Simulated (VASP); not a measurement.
# Gap, carriers and strain in PbC

Aim: the gap of PbC, the masses at its band edges and their response to strain. The cell is generated by rule, not measured, and may not be a known phase.

Method: LDA; plane waves and PAW (Pb_d, C), in the first sound run; inputs show where later runs differ, in VASP 6.6.1.

The structure was built from a prototype and need not be the compound's stable phase.

## Step 1: The starting structure

Symmetry: F-43m, No. 216, cubic system. Conventional cell: a = 5.196 Å, b = 5.196 Å, c = 5.196 Å, α = 90.00°, β = 90.00°, γ = 90.00°. Pb has 4 C at 2.25 Å nearest. C has 4 Pb at 2.25 Å nearest. Farther neighbours are not listed.

Coordinates:

```
Pb C
1.0
     0.00000    2.59808    2.59808
     2.59808    0.00000    2.59808
     2.59808    2.59808    0.00000
Pb C
1 1
Cartesian
  0.0000 0.0000 0.0000
  1.2990 1.2990 1.2990
```

## Step 2: Relaxation of the atoms

The cell is kept as given; the atoms are relaxed first, so that no residual force shifts the band edges.

File INCAR:

```
SYSTEM = PbC
PREC = Accurate
ENCUT = 520
EDIFF = 1E-06
NELM = 100
ISMEAR = 0
SIGMA = 0.02
LREAL = .FALSE.
ALGO = Normal
GGA = CA
NBANDS = 15
LORBIT = 11
LWAVE = .FALSE.
LCHARG = .FALSE.
KPAR = 4
IBRION = 2
NSW = 40
ISIF = 2
EDIFFG = -0.005
```

File POSCAR:

```
PbC
1.0
    0.0000000000      2.5980800000      2.5980800000
    2.5980800000      0.0000000000      2.5980800000
    2.5980800000      2.5980800000      0.0000000000
Pb C
1 1
Direct
    0.0000000000      0.0000000000      0.0000000000
    0.2500000000      0.2500000000      0.2500000000
```

File KPOINTS:

```
Automatic mesh
0
Gamma
10 10 10
0 0 0
```

PAW data sets: Pb_d and C (LDA family, release 64).

Started as:

```console
mpirun -np 4 vasp_std
```

Output:

```text
[banner, memory and clock lines left out]
running    4 mpi-ranks, on    1 nodes
 distrk:  each k-point on    1 cores,    4 groups
 distr:  one band on    1 cores,    1 groups

 POSCAR found type information on POSCAR PbC
 POSCAR found :  2 types and       2 ions
 LDA part: xc-table for (Slater(with rela. corr.)+CA(PZ))
 , standard interpolation
 POSCAR, INCAR and KPOINTS ok, starting setup
 FFT: planning ... GRIDC
 FFT: planning ... GRID_SOFT
 FFT: planning ... GRID
 WAVECAR not read
 entering main loop
       N       E                     dE             d eps       ncg     rms          rms(c)
DAV:   1     0.136422477601E+03    0.13642E+03   -0.93005E+03  1432   0.141E+03
DAV:   2    -0.418778802548E+01   -0.14061E+03   -0.13435E+03  1564   0.347E+02
DAV:   3    -0.127642398526E+02   -0.85765E+01   -0.84974E+01  1676   0.879E+01
DAV:   4    -0.129797900778E+02   -0.21555E+00   -0.21543E+00  1760   0.153E+01
DAV:   5    -0.129885464669E+02   -0.87564E-02   -0.87561E-02  1960   0.300E+00    0.587E+00
DAV:   6    -0.114507645336E+02    0.15378E+01   -0.41837E+00  2168   0.254E+01    0.158E+00
DAV:   7    -0.114503680148E+02    0.39652E-03   -0.31635E-01  1508   0.402E+00    0.113E+00
DAV:   8    -0.114353301671E+02    0.15038E-01   -0.51504E-02  1957   0.250E+00    0.368E-01
DAV:   9    -0.114322015046E+02    0.31287E-02   -0.87585E-03  2157   0.126E+00    0.102E-01
DAV:  10    -0.114322392522E+02   -0.37748E-04   -0.70022E-04  1887   0.304E-01    0.146E-02
DAV:  11    -0.114322423884E+02   -0.31362E-05   -0.18073E-05  1958   0.519E-02    0.675E-03
DAV:  12    -0.114322420380E+02    0.35047E-06   -0.83711E-07  1293   0.982E-03
   1 F= -.11432242E+02 E0= -.11432227E+02  d E =-.114322E+02
 curvature:   0.00 expect dE= 0.000E+00 dE for cont linesearch  0.000E+00
 trial: gam= 0.00000 g(F)=  0.969E-47 g(S)=  0.000E+00 ort = 0.000E+00 (trialstep = 0.100E+01)
 search vector abs. value=  0.100E-09
 reached required accuracy - stopping structural energy minimisation
```

Wall time 4.6 s (4 MPI ranks of AMD EPYC 9R45, shared host); peak memory 0.53 GiB.

Lines that name or quote the potential files are left out of all logs, and their timing lines are given in words.

From OUTCAR (step 2):

```text
ion  position               nearest neighbor table
   1  0.000  0.000  0.000-   2 2.25   2 2.25   2 2.25   2 2.25
   2  0.250  0.250  0.250-   1 2.25   1 2.25   1 2.25   1 2.25

  LATTYP: Found a face centered cubic cell.
 ALAT       =     5.1961600000

 Subroutine GETGRP returns: Found 24 space group operations
 (whereof 24 operations were pure point group operations)

The static configuration has the point symmetry T_d .

 Found     47 irreducible k-points:

   k-points           NKPTS =     47   k-points in BZ     NKDIM =     47   number of bands    NBANDS=     15

   dimension x,y,z NGX =    28 NGY =   28 NGZ =   28
   dimension x,y,z NGXF=    56 NGYF=   56 NGZF=   56

   ENCUT  =  520.0 eV  38.22 Ry    6.18 a.u.   6.83  6.83  6.83*2*pi/ulx,y,z

   NELECT =      18.0000    total number of electrons

 k-points in reciprocal lattice and weights: Automatic mesh
   0.00000000  0.00000000  0.00000000       0.001
   0.10000000  0.00000000  0.00000000       0.008
   0.20000000  0.00000000  0.00000000       0.008
   0.30000000  0.00000000  0.00000000       0.008
   0.40000000  0.00000000  0.00000000       0.008
   0.50000000  0.00000000  0.00000000       0.004
   0.10000000  0.10000000  0.00000000       0.006
   0.20000000  0.10000000  0.00000000       0.024
   0.30000000  0.10000000  0.00000000       0.024
[...]
-0.30000000  0.40000000  0.20000000       0.024
  -0.30000000  0.50000000  0.20000000       0.012

 average (electrostatic) potential at core
       1 -89.7277       2 -51.7327

 E-fermi :   7.3962

 k-point     1 :       0.0000    0.0000    0.0000
  band No.  band energies     occupation
    ...
      6      -6.9612      2.00000
      7       6.4820      2.00000
      8       7.3901      1.33334
      9       7.3901      1.33334
     10       7.3901      1.33331
     11      12.9653      0.00000
     12      12.9653      0.00000
     13      12.9653      0.00000
     14      16.7826      0.00000
     15      19.9479      0.00000

 k-point     2 :       0.1000    0.0000    0.0000
  band No.  band energies     occupation
    ...
      5      -9.2956      2.00000
      6      -6.7902      2.00000
      7       5.5105      2.00000
      8       7.2336      2.00000
      9       7.2336      2.00000
     10       7.8849      0.00000
     11      12.4626      0.00000
     12      13.1541      0.00000
     13      13.1541      0.00000
     14      17.7442      0.00000
    ...

 k-point     3 :       0.2000    0.0000    0.0000
  band No.  band energies     occupation
    ...
      5      -9.2915      2.00000
      6      -6.2841      2.00000
      7       3.7885      2.00000
      8       6.8648      2.00000
      9       6.8648      2.00000
     10       8.2223      0.00000
     11      12.1904      0.00000
     12      13.5351      0.00000
     13      13.5351      0.00000
     14      17.5809      0.00000
    ...

  Total        0.4516667      0.4516667      0.4516667      0.0000000      0.0000000      0.0000000
  in kB       20.6319914     20.6319914     20.6319914      0.0000000      0.0000000      0.0000000
  external PRESSURE =      20.6319914 kB  Pullay stress =       0.0000000 kB

  energy-cutoff  :      520.00
  volume of cell :       35.07
      direct lattice vectors                 reciprocal lattice vectors
     0.000000000  2.598080000  2.598080000    -0.192449809  0.192449809  0.192449809
     2.598080000  0.000000000  2.598080000     0.192449809 -0.192449809  0.192449809
     2.598080000  2.598080000  0.000000000     0.192449809  0.192449809 -0.192449809

 POSITION                                       TOTAL-FORCE (eV/Angst)
 -----------------------------------------------------------------------------------
      0.00000      0.00000      0.00000        -0.000000     -0.000000     -0.000000
      1.29904      1.29904      1.29904         0.000000      0.000000      0.000000
 -----------------------------------------------------------------------------------
    total drift:                                0.000000      0.000000      0.000000

  FREE ENERGIE OF THE ION-ELECTRON SYSTEM (eV)
  ---------------------------------------------------
  free  energy   TOTEN  =       -11.4322420380 eV

  energy  without entropy=      -11.4322111855  energy(sigma->0) =      -11.43222661

 reached required accuracy - stopping structural energy minimisation

 total charge
# of ion       s       p       d       tot
------------------------------------------
    1        1.194   1.095   9.901  12.191
    2        0.867   1.411   0.000   2.278
--------------------------------------------------
tot          2.061   2.506   9.901  14.469

[... 3 further parts left out ...]
```

CONTCAR:

```
PbC
   1.00000000000000
     0.0000000000000000    2.5980799999999999    2.5980799999999999
     2.5980799999999999    0.0000000000000000    2.5980799999999999
     2.5980799999999999    2.5980799999999999    0.0000000000000000
  Pb              C
     1     1
Direct
     0.0000000000000000    0.0000000000000000    0.0000000000000000
     0.2500000000000000    0.2500000000000000    0.2500000000000000
```

The run keeps the 24 symmetry operations of its start, so it cannot find a distortion of lower symmetry.

The forces vanish from the start, and no atom moves.

Numbers from this step:

```yaml
scf_cycles: 12
electrons: 18
bands: 15
irreducible_k_points: 47
symmetry_operations: 24
free_energy_toten: -11.43 eV
fermi_energy: 7.396 eV
pressure: 2.063 GPa
metallic: yes
```

## Step 3: Bands on a dense mesh

A dense even mesh and a path are solved together, since either alone can miss a band edge.

Edit INCAR of step 2 so:

```diff
@@ -10,3 +10,3 @@
 GGA = CA
-NBANDS = 15
+NBANDS = 21
 LORBIT = 11
@@ -15,5 +15,2 @@
 KPAR = 4
-IBRION = 2
-NSW = 40
 ISIF = 2
-EDIFFG = -0.005
```

POSCAR is that of step 2.

File KPOINTS:

```
Automatic mesh
0
Gamma
14 14 14
0 0 0
```

File KPOINTS_OPT:

```
Line mode
24
Line-mode
Reciprocal
  0.00000000   0.00000000   0.00000000 GAMMA
  0.50000000   0.00000000   0.50000000 X

  0.50000000   0.00000000   0.50000000 X
  0.50000000   0.25000000   0.75000000 W

  0.50000000   0.25000000   0.75000000 W
  0.37500000   0.37500000   0.75000000 K

  0.37500000   0.37500000   0.75000000 K
  0.00000000   0.00000000   0.00000000 GAMMA

  0.00000000   0.00000000   0.00000000 GAMMA
  0.50000000   0.50000000   0.50000000 L

  0.50000000   0.50000000   0.50000000 L
  0.62500000   0.25000000   0.62500000 U

  0.62500000   0.25000000   0.62500000 U
  0.50000000   0.25000000   0.75000000 W

  0.50000000   0.25000000   0.75000000 W
  0.50000000   0.50000000   0.50000000 L

  0.50000000   0.50000000   0.50000000 L
  0.37500000   0.37500000   0.75000000 K

  0.62500000   0.25000000   0.62500000 U
  0.50000000   0.00000000   0.50000000 X
```

Started as:

```console
mpirun -np 4 vasp_std
```

Output:

```text
[... set-up lines as in an earlier step ...]
 entering main loop
       N       E                     dE             d eps       ncg     rms          rms(c)
DAV:   1     0.151094335014E+03    0.15109E+03   -0.84020E+03  4509   0.100E+03
DAV:   2    -0.846662236735E+00   -0.15194E+03   -0.13981E+03  4561   0.298E+02
DAV:   3    -0.126561775468E+02   -0.11810E+02   -0.11632E+02  5191   0.806E+01
DAV:   4    -0.129796183804E+02   -0.32344E+00   -0.32302E+00  5221   0.129E+01
DAV:   5    -0.129890701411E+02   -0.94518E-02   -0.94508E-02  5798   0.233E+00    0.587E+00
DAV:   6    -0.114604000873E+02    0.15287E+01   -0.30161E+00  7339   0.182E+01    0.160E+00
DAV:   7    -0.114515493796E+02    0.88507E-02   -0.23188E-01  5166   0.274E+00    0.112E+00
DAV:   8    -0.114356264750E+02    0.15923E-01   -0.36318E-02  6129   0.147E+00    0.354E-01
DAV:   9    -0.114333497466E+02    0.22767E-02   -0.48838E-03  6854   0.755E-01    0.103E-01
DAV:  10    -0.114334015862E+02   -0.51840E-04   -0.55960E-04  5737   0.187E-01    0.122E-02
DAV:  11    -0.114334011947E+02    0.39155E-06   -0.13438E-05  6191   0.369E-02    0.791E-03
DAV:  12    -0.114334009910E+02    0.20370E-06   -0.10872E-06  4809   0.695E-03
   1 F= -.11433401E+02 E0= -.11433395E+02  d E =-.112436E-04
 Start KPOINTS_OPT (optional k-point list driver)
k-point batch [1-104\240]
       N       E                     dE             ncg
DAV:   1     0.895645462858E+04   -0.44741E+05     4521
DAV:   2    -0.711292582424E+04   -0.16069E+05     4603
DAV:   3    -0.834068347951E+04   -0.12278E+04     5347
DAV:   4    -0.837353597971E+04   -0.32853E+02     5246
DAV:   5    -0.837455097938E+04   -0.10150E+01     5976
DAV:   6    -0.837458068459E+04   -0.29705E-01     5718
DAV:   7    -0.837458158466E+04   -0.90008E-03     6136
DAV:   8    -0.837458159626E+04   -0.11600E-04     4442
DAV:   9    -0.837458159671E+04   -0.44334E-06     3530
[...]
k-point batch [209-240\240]
       N       E                     dE             ncg
DAV:   1     0.519693470880E+05   -0.20641E+05     1388
DAV:   2     0.471991120303E+05   -0.47702E+04     1416
DAV:   3     0.468452112376E+05   -0.35390E+03     1632
DAV:   4     0.468357657167E+05   -0.94455E+01     1651
DAV:   5     0.468354664617E+05   -0.29925E+00     1970
DAV:   6     0.468354590957E+05   -0.73660E-02     1692
DAV:   7     0.468354588118E+05   -0.28385E-03     2040
DAV:   8     0.468354588102E+05   -0.16841E-05     1388
DAV:   9     0.468354588101E+05   -0.87821E-07     1102
```

Wall time 28 s (4 MPI ranks); peak memory 0.85 GiB.

From OUTCAR (step 3):

```text
The static configuration has the point symmetry T_d .

 Found    104 irreducible k-points:

   k-points           NKPTS =    104   k-points in BZ     NKDIM =    104   number of bands    NBANDS=     21

   NELECT =      18.0000    total number of electrons

 E-fermi :   7.3951

 k-point     1 :       0.0000    0.0000    0.0000
  band No.  band energies     occupation
    ...
      6      -6.9617      2.00000
      7       6.4813      2.00000
      8       7.3890      1.33334
      9       7.3890      1.33334
     10       7.3890      1.33331
     11      12.9652      0.00000
     12      12.9652      0.00000
     13      12.9652      0.00000
     14      16.7826      0.00000
     15      19.9480      0.00000
    ...

 k-point     2 :       0.0714    0.0000    0.0000
  band No.  band energies     occupation
    ...
      5      -9.2952      2.00000
      6      -6.8743      2.00000
      7       5.9087      2.00000
      8       7.3065      2.00000
      9       7.3065      2.00000
     10       7.7187      0.00000
     11      12.6517      0.00000
     12      13.0660      0.00000
     13      13.0660      0.00000
     14      17.3820      0.00000
    ...

  Total        0.4566393      0.4566393      0.4566393      0.0000000      0.0000000      0.0000000
  in kB       20.8591352     20.8591352     20.8591352      0.0000000      0.0000000      0.0000000
  external PRESSURE =      20.8591352 kB  Pullay stress =       0.0000000 kB

  FREE ENERGIE OF THE ION-ELECTRON SYSTEM (eV)
  ---------------------------------------------------
  free  energy   TOTEN  =       -11.4334009910 eV

  energy  without entropy=      -11.4333897474  energy(sigma->0) =      -11.43339537

 total charge
# of ion       s       p       d       tot
------------------------------------------
    1        1.194   1.095   9.901  12.191
    2        0.867   1.410   0.000   2.278
--------------------------------------------------
tot          2.062   2.506   9.901  14.469

[... 7 parts as in an earlier step ...]

[... 6 further parts left out ...]
```

Numbers from this step:

```
bands                : 21
irreducible k-points : 104
Fermi energy         : 7.395 eV
pressure             : 2.086 GPa
```

The electronic bands at the labelled points (eV, zero at the Fermi level; # counts the bands kept):

| point | #1 | #2 | #3 | #4 | #5 | #6 | #7 |
| --- | --- | --- | --- | --- | --- | --- | --- |
| Γ | -0.91 | -0.01 | -0.01 | -0.01 | 5.57 | 5.57 | 5.57 |
| 0.52 of the way | -4.58 | -1.97 | -1.97 | 2.19 | 2.62 | 7.65 | 7.65 |
| X | -8.74 | -3.19 | -3.19 | 1.44 | 2.40 | 8.04 | 9.66 |
| 0.52 of the way | -8.71 | -3.78 | -3.54 | 2.63 | 3.14 | 7.90 | 8.04 |
| W | -8.67 | -4.21 | -3.81 | 3.82 | 4.19 | 6.24 | 7.74 |
| 0.48 of the way | -8.49 | -4.41 | -3.25 | 3.13 | 4.02 | 6.89 | 8.00 |
| K | -8.42 | -4.54 | -2.64 | 2.29 | 3.99 | 7.70 | 8.49 |
| 0.48 of the way | -5.22 | -2.90 | -0.84 | 2.11 | 4.85 | 5.57 | 6.61 |
| Γ | -0.91 | -0.01 | -0.01 | -0.01 | 5.57 | 5.57 | 5.57 |
| 0.52 of the way | -4.78 | -0.78 | -0.78 | 0.86 | 4.98 | 6.32 | 6.32 |
| L | -8.17 | -1.33 | -1.33 | 0.73 | 5.91 | 6.39 | 6.39 |
| 0.52 of the way | -7.97 | -3.52 | -1.90 | 2.32 | 4.52 | 6.72 | 7.29 |
| U | -8.42 | -4.54 | -2.64 | 2.29 | 3.99 | 7.70 | 8.49 |
| 0.48 of the way | -8.48 | -4.43 | -3.17 | 3.02 | 4.02 | 6.99 | 8.03 |
| W | -8.67 | -4.21 | -3.81 | 3.82 | 4.19 | 6.24 | 7.74 |
| 0.48 of the way | -7.95 | -3.78 | -2.27 | 2.80 | 4.40 | 6.20 | 7.89 |
| L | -8.17 | -1.33 | -1.33 | 0.73 | 5.91 | 6.39 | 6.39 |
| 0.48 of the way | -7.99 | -3.31 | -1.82 | 2.22 | 4.60 | 6.69 | 7.16 |
| K | -8.42 | -4.54 | -2.64 | 2.29 | 3.99 | 7.70 | 8.49 |
| jump to U | -8.42 | -4.54 | -2.64 | 2.29 | 3.99 | 7.70 | 8.49 |
| 0.48 of the way | -8.71 | -3.82 | -3.03 | 1.88 | 2.94 | 7.98 | 9.25 |
| X | -8.74 | -3.19 | -3.19 | 1.44 | 2.40 | 8.04 | 9.66 |

Of the projections kept (Pb, C), the largest for each band there; the rest of the weight can lie on other orbitals:

```
point       #1       #2       #3       #4       #5       #6       #7
    Γ   C 0.62   C 0.75   C 0.75   C 0.75  Pb 0.98  Pb 0.98  Pb 0.98
    X  Pb 0.87   C 0.53   C 0.53  Pb 0.71  Pb 0.58   C 0.86   C 0.53
    W  Pb 0.87  Pb 0.57  Pb 0.51   C 0.65   C 0.65  Pb 0.72   C 0.66
    K  Pb 0.76  Pb 0.57   C 0.55  Pb 0.64   C 0.67   C 0.77  Pb 0.57
    Γ   C 0.62   C 0.75   C 0.75   C 0.75  Pb 0.98  Pb 0.98  Pb 0.98
    L  Pb 0.66   C 0.63   C 0.63  Pb 0.55   C 0.80  Pb 0.85  Pb 0.85
```

The electronic bands as a text plot (rows in eV, shown from -8.0 to 5.6 only):

```
    5.3 |*                       ***   *   *           * *
    4.7 | *                ******   ***     *        **   **
    4.2 |            ******                  ********       **
    3.6 |  *        ***                          ***          *
    3.0 |   *      **  *                        *   *          *
    2.5 |    ******     *****               ****     *     ***  *
    1.9 |   * **   *         **            *          *   *   **
    1.3 |  *    ***            *                       * *      *
    0.8 | *                     *   *******             *
    0.2 |*                       ***
   -0.4 | *                   ****  **
   -0.9 |* *                 *    *   ***
   -1.5 | * *              **  * * *     ***          *****
   -2.1 |    *            *   * *           **       * *   **
   -2.6 |  *  **        **   *      *      *  **    * *   *  **
   -3.2 |   *   ****   *       *            *   *  *           **
   -3.8 |          ****     *        *           **  *     *   *
   -4.3 |    *       ****  *  *              ********       ***
   -4.9 |                **           *
   -5.5 |                    *
   -6.0 |     *                        *
   -6.6 |      *            *
   -7.2 |                  *            *
   -7.7 |       *         *                 **       *     *
         Γ       X    W  K        Γ      L     U  W     L   K|U X
```

At 2.1 GPa the cell is away from the equilibrium volume of this level: left free, it would expand.

[end of part 1 of 3]

[Lines on the potential files, build, host, timing and source positions are cut from VASP's logs without a mark.]

[Logs are printed without paths, hosts, clocks, repeated set-up lines and the standing remarks that a program may print on its own settings, such as how far it seeks lower states.]

[Hosts, paths, dates, database ids (printed as entryN), source tags and the programs' standing remarks are cut or masked in the printed files.]

[In band tables of VASP the shares of atoms and orbitals are scaled to a sum of 1 inside the atoms' spheres.]
